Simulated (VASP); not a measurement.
VASP ran on this input.

**INCAR**
```
SYSTEM = AuZn
PREC = Accurate
ENCUT = 400
EDIFF = 1E-6
NELM = 100
ALGO = Normal
LREAL = .FALSE.
LASPH = .TRUE.
ISMEAR = 1
SIGMA = 0.1
LMAXMIX = 6
LWAVE = .FALSE.
LCHARG = .FALSE.
ISIF = 2
METAGGA = R2SCAN
LEPSILON = .TRUE.
```

### KPOINTS
```
Automatic mesh
0
Gamma
9 9 9
0 0 0
```

POSCAR:
```
AuZn
1
    3.1500000000     0.0000000000     0.0000000000
    0.0000000000     3.1500000000     0.0000000000
    0.0000000000     0.0000000000     3.1500000000
Zn Au
1 1
Direct
  0.5000000000   0.5000000000   0.5000000000
  0.0000000000   0.0000000000   0.0000000000
```

POTCAR, in this order: Zn Au (PBE.64 set). Program: vasp_std.

The run wrote:

### standard output
```
 POSCAR found type information on POSCAR ZnAu
 POSCAR found :  2 types and       2 ions
 Reading from existing POTCAR
 Reading from existing POTCAR

 -----------------------------------------------------------------------------
|                                                                             |
|               ----> ADVICE to this user running VASP <----                  |
|                                                                             |
|     You enforced a specific xc type in the INCAR file but a different       |
|     type was found in the POTCAR file.                                      |
|     I HOPE YOU KNOW WHAT YOU ARE DOING!                                     |
|                                                                             |
 -----------------------------------------------------------------------------

 LDA part: xc-table for (None), standard interpolation
 POSCAR, INCAR and KPOINTS ok, starting setup
 WAVECAR not read
 entering main loop
       N       E                     dE             d eps       ncg     rms          rms(c)
DAV:   1     0.540294959564E+02    0.54029E+02   -0.10324E+04  1074   0.169E+03
DAV:   2    -0.619327251420E+02   -0.11596E+03   -0.11244E+03  1092   0.312E+02
DAV:   3    -0.654775514849E+02   -0.35448E+01   -0.35391E+01  1274   0.669E+01
DAV:   4    -0.655006798904E+02   -0.23128E-01   -0.23127E-01  1204   0.467E+00
DAV:   5    -0.655009724557E+02   -0.29257E-03   -0.29257E-03  1295   0.526E-01    0.900E+00
DAV:   6    -0.599276169546E+02    0.55734E+01   -0.52327E+00  1071   0.282E+01    0.655E+00
DAV:   7    -0.599124197031E+02    0.15197E-01   -0.18069E-01  1085   0.539E+00    0.386E+00
DAV:   8    -0.599247533016E+02   -0.12334E-01   -0.54606E-02  1150   0.276E+00    0.380E-01
DAV:   9    -0.599225258255E+02    0.22275E-02   -0.12685E-02  1183   0.142E+00    0.105E-01
DAV:  10    -0.599227913527E+02   -0.26553E-03   -0.53070E-04  1155   0.299E-01    0.823E-02
DAV:  11    -0.599229372633E+02   -0.14591E-03   -0.28595E-04  1211   0.221E-01    0.409E-02
DAV:  12    -0.599228688289E+02    0.68434E-04   -0.98616E-05  1232   0.122E-01    0.661E-03
DAV:  13    -0.599228714016E+02   -0.25727E-05   -0.17934E-06  1092   0.200E-02    0.329E-03
DAV:  14    -0.599228682586E+02    0.31430E-05   -0.38195E-07   581   0.801E-03    0.281E-04
DAV:  15    -0.599228677667E+02    0.49185E-06   -0.43574E-08   581   0.211E-03
   1 F= -.59922868E+02 E0= -.59922770E+02  d E =-.292081E-03

 -----------------------------------------------------------------------------
|                                                                             |
|     EEEEEEE  RRRRRR   RRRRRR   OOOOOOO  RRRRRR      ###     ###     ###     |
|     E        R     R  R     R  O     O  R     R     ###     ###     ###     |
|     E        R     R  R     R  O     O  R     R     ###     ###     ###     |
|     EEEEE    RRRRRR   RRRRRR   O     O  RRRRRR       #       #       #      |
|     E        R   R    R   R    O     O  R   R                               |
|     E        R    R   R    R   O     O  R    R      ###     ###     ###     |
|     EEEEEEE  R     R  R     R  OOOOOOO  R     R     ###     ###     ###     |
|                                                                             |
|     You have switched on METAGGA and linear-response routines. This         |
|     combination is currently not supported. If you have selected            |
|     LEPSILON=.TRUE., you can try using LCALCEPS=.TRUE. instead. In all      |
|     other cases, VASP will stop. SOOO sorry...                              |
|                                                                             |
|       ---->  I REFUSE TO CONTINUE WITH THIS SICK JOB ... BYE!!! <----       |
|                                                                             |
 -----------------------------------------------------------------------------
```

From input and log, find the fault in this run and mend it.

The cause: LEPSILON was set with a meta-GGA. VASP stops with an error: You have switched on METAGGA and linear-response routines. This combination is currently not supported. If you have selected LEPSILON=.TRUE., you can try using LCALCEPS=.TRUE. instead. In all other cases, VASP will stop. SOOO sorry... ----> I REFUSE TO CONTINUE WITH THIS SICK JOB ... BYE!!! <---- In an insulator, one would use a GGA with LEPSILON, or finite fields (LCALCEPS) with the meta-GGA. AuZn is a metal, for which neither gives a meaningful static dielectric constant, so the mend here is to remove LEPSILON. The plain static run on this cell (PBE GGA, plane waves, VASP's PBE PAW potentials (set 64)) converges, and its OSZICAR ends with
```
   1 F= -.47230801E+01 E0= -.47227945E+01  d E =-.857005E-03
```

The compound is AuZn in the CsCl type structure. The cell was not relaxed at this level. The electron count is odd and the run is not spin-polarised, which forces a metal.
